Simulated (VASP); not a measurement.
```xyz
14
Lattice="0.0000 4.0489 4.0489 4.0489 0.0000 4.0489 4.0489 4.0489 0.0000" Properties=species:S:1:pos:R:3 pbc="T T T"
Al     3.0367     5.0611     3.0367
Al     5.0611     3.0367     3.0367
Al     3.0367     3.0367     5.0611
Al     5.0611     5.0611     5.0611
Zn     0.0000     0.0000     0.0000
Zn     2.0244     2.0244     2.0244
O      4.9476     3.1502     4.9476
O      6.9720     5.1746     5.1746
O      4.9476     4.9476     3.1502
O      5.1746     6.9720     5.1746
O      3.1502     3.1502     3.1502
O      6.9720     6.9720     6.9720
O      3.1502     4.9476     4.9476
O      5.1746     5.1746     6.9720
```

All values below come from PBEsol GGA, VASP's PBE PAW potentials (set 64) (plane waves; VASP). Numerical set-up: LREAL = Auto, 520 eV cut-off, Gaussian smearing of 0.050 eV, potentials Al Zn O.

### Question
Give the energies of bands 30 to 43 at the high-symmetry points, in eV from the valence-band maximum.

### Answer

| band | Γ | X | U | L | W |
|---|---|---|---|---|---|
| 30 | -2.00 | -2.52 | -2.63 | -2.45 | -2.76 |
| 31 | -2.00 | -2.40 | -2.51 | -2.28 | -1.89 |
| 32 | -1.33 | -2.40 | -1.99 | -2.24 | -1.89 |
| 33 | -1.33 | -2.33 | -1.74 | -1.71 | -1.64 |
| 34 | -1.01 | -2.33 | -1.72 | -1.38 | -1.64 |
| 35 | -1.01 | -1.42 | -1.38 | -1.38 | -1.43 |
| 36 | -1.01 | -1.42 | -1.27 | -1.35 | -1.43 |
| 37 | -0.51 | -0.85 | -1.16 | -1.29 | -1.37 |
| 38 | -0.51 | -0.85 | -1.12 | -1.29 | -1.37 |
| 39 | -0.51 | -0.73 | -0.92 | -0.40 | -0.69 |
| 40 | 0.00 | -0.73 | -0.79 | -0.40 | -0.69 |
| 41 | 0.00 | -0.52 | -0.68 | -0.30 | -0.61 |
| 42 | 0.00 | -0.52 | -0.32 | -0.30 | -0.61 |
| 43 | 3.96 | 6.86 | 6.82 | 6.17 | 6.96 |

The gap is direct, 3.96 eV, from the valence maximum at Γ to the conduction minimum at Γ.

The compound is ZnAl2O4 in the spinel structure. It was relaxed first.
